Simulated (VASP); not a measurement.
Consider the following.

```
BiTlTe2
1.0
    4.52940     0.00000     0.00000
    0.00000     4.52940     0.00000
    0.00000     0.00000     6.31367
Tl Bi Te
1 1 2
Direct
  0.00000   0.00000   0.00000
  0.50000   0.50000   0.50000
  0.00000   0.00000   0.50000
  0.50000   0.50000   0.00000
```

These are PBEsol GGA, VASP's PBE PAW potentials (set 64) (plane waves; VASP) values and carry that method's errors. Settings: 400 eV cut-off, 6×6×4 Γ-centred mesh, tetrahedra with Blöchl corrections, potentials Tl_d Bi_d Te.

The cores are frozen, which limits the accuracy of field gradients.

Problem. Give the principal components of the electric field gradient (V/Å²) and the asymmetry η at each nucleus.

Solution. 
| atom | Vxx | Vyy | Vzz | η |
|---|---|---|---|---|
| Tl1 | 10.6 | 10.6 | -21.1 | 0.00 |
| Bi2 | 153.8 | 153.8 | -307.6 | 0.00 |
| Te3 | 60.6 | 60.6 | -121.2 | 0.00 |
| Te4 | -69.0 | -69.0 | 137.9 | 0.00 |

The structure comes from a computed database's TlBiTe2 entry (P4/mmm); how it stands against other phases isn't given here. It was relaxed first, which changed the volume by -5 %.
